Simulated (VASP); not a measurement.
OSZICAR of a VASP run on Cu₃Au (L1_2):

File OSZICAR:
```
       N       E                     dE             d eps       ncg     rms          rms(c)
DAV:   1     0.330940536019E+03    0.33094E+03   -0.19406E+04  1900   0.256E+03
DAV:   2    -0.880689249966E+01   -0.33975E+03   -0.33107E+03  1820   0.432E+02
DAV:   3    -0.407971710757E+02   -0.31990E+02   -0.30545E+02  2620   0.170E+02
DAV:   4    -0.419985395436E+02   -0.12014E+01   -0.11645E+01  2682   0.349E+01
DAV:   5    -0.420138400709E+02   -0.15301E-01   -0.15226E-01  2726   0.326E+00    0.291E+01
DAV:   6    -0.116322473987E+02    0.30382E+02   -0.19358E+02  2138   0.298E+02    0.192E+01
DAV:   7    -0.162922688497E+01    0.10003E+02   -0.42706E+01  2202   0.176E+02    0.484E+00
DAV:   8    -0.159315077697E+01    0.36076E-01   -0.24363E+00  2576   0.194E+01    0.259E+00
DAV:   9    -0.155604149266E+01    0.37109E-01   -0.98279E-02  2254   0.410E+00    0.753E-01
DAV:  10    -0.155434072571E+01    0.17008E-02   -0.55912E-02  2648   0.433E+00    0.409E-01
DAV:  11    -0.155580735183E+01   -0.14666E-02   -0.96388E-02  2622   0.788E+00    0.885E-01
DAV:  12    -0.155215832874E+01    0.36490E-02   -0.45293E-02  2256   0.584E+00    0.387E-02
DAV:  13    -0.155221936095E+01   -0.61032E-04   -0.22761E-03  2678   0.811E-01    0.648E-02
DAV:  14    -0.155256317626E+01   -0.34382E-03   -0.45246E-04  2262   0.353E-01    0.369E-02
DAV:  15    -0.155257717091E+01   -0.13995E-04   -0.79526E-05  2608   0.106E-01    0.435E-02
DAV:  16    -0.155262552738E+01   -0.48356E-04   -0.66627E-05  2712   0.188E-01    0.736E-03
DAV:  17    -0.155260975576E+01    0.15772E-04   -0.55943E-06  2018   0.266E-02    0.334E-03
DAV:  18    -0.155261549891E+01   -0.57432E-05   -0.44674E-07  1960   0.946E-03    0.257E-03
DAV:  19    -0.155261337509E+01    0.21238E-05   -0.81063E-07  1866   0.166E-02    0.358E-04
DAV:  20    -0.155261296515E+01    0.40994E-06   -0.15058E-08  1002   0.245E-03    0.124E-04
DAV:  21    -0.155261273748E+01    0.22767E-06   -0.41535E-09   988   0.751E-04    0.100E-04
DAV:  22    -0.155261274897E+01   -0.11483E-07   -0.19945E-09   982   0.771E-04
   1 F= -.15526127E+01 E0= -.15526127E+01  d E =0.000000E+00
       N       E                     dE             ncg
       N       E                     dE             ncg
```

Q: Which electronic solver shows in the log?

A: It is blocked Davidson (ALGO = Normal, or the opening steps of other solvers). The INCAR had ALGO = Normal.

Q: Can the final energy be trusted as converged?

A: Self-consistency was reached. It stopped with EDIFF = 1E-7, NELM = 100 (MS2 meta-GGA, plane waves, VASP's PBE PAW potentials (set 64)).

The compound is Cu3Au in the L1_2 structure. It was relaxed first.
